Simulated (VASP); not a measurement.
A run of VASP 6.6.1:

Contents of INCAR:

```
SYSTEM = SiRh
ALGO = Fast ; EDIFF = 1E-6
ENCUT = 520 ; GGA = PE
ISIF = 2 ; ISMEAR = -1
LASPH = .True. ; LCHARG = .False.
LREAL = .False. ; LWAVE = .False.
NBANDS = 48 ; NELM = 100
PREC = Accurate ; SIGMA = 0.1
```

KPOINTS

```
Automatic mesh
0
Gamma
  4 3 1
  0.5 0 0
```

POSCAR

```
SiRh
1.0
    4.5695360000      0.0000000000      0.0000000000
   -2.0759980000      6.9414730000      0.0000000000
    0.0000000000      0.0000000000     11.7306010000
Rh Si
4 4
Direct
    0.3673300000      0.2692330000      0.2322030000
    0.4238280000      0.8777860000      0.1745480000
    0.9807570000      0.5080750000      0.2615890000
    0.7152160000      0.4462000000      0.0274800000
    0.2678950000      0.5399740000      0.0922080000
    0.3215810000      0.1544220000      0.0327650000
    0.8768660000      0.7700770000      0.1107720000
    0.8304130000      0.1676190000      0.1743370000
```

Potentials or basis: VASP PAW PBE potentials, release 64 (Rh_pv, Si).

Run with:

```console
$ cat potpaw_PBE.64/Rh_pv/POTCAR potpaw_PBE.64/Si/POTCAR > POTCAR
$ mpirun -np 1 vasp_std > vasp.out
```

Hardware: 1 thread of AMD EPYC 9R45 (Zen 5), with other jobs on the host.

Problem. How long does it take, and how much memory?

Solution. It took 2.1 min on 1 thread of AMD EPYC 9R45 (Zen 5) (shared host), peak memory 0.41 GiB. Counts: scf iterations 22, k points 6.
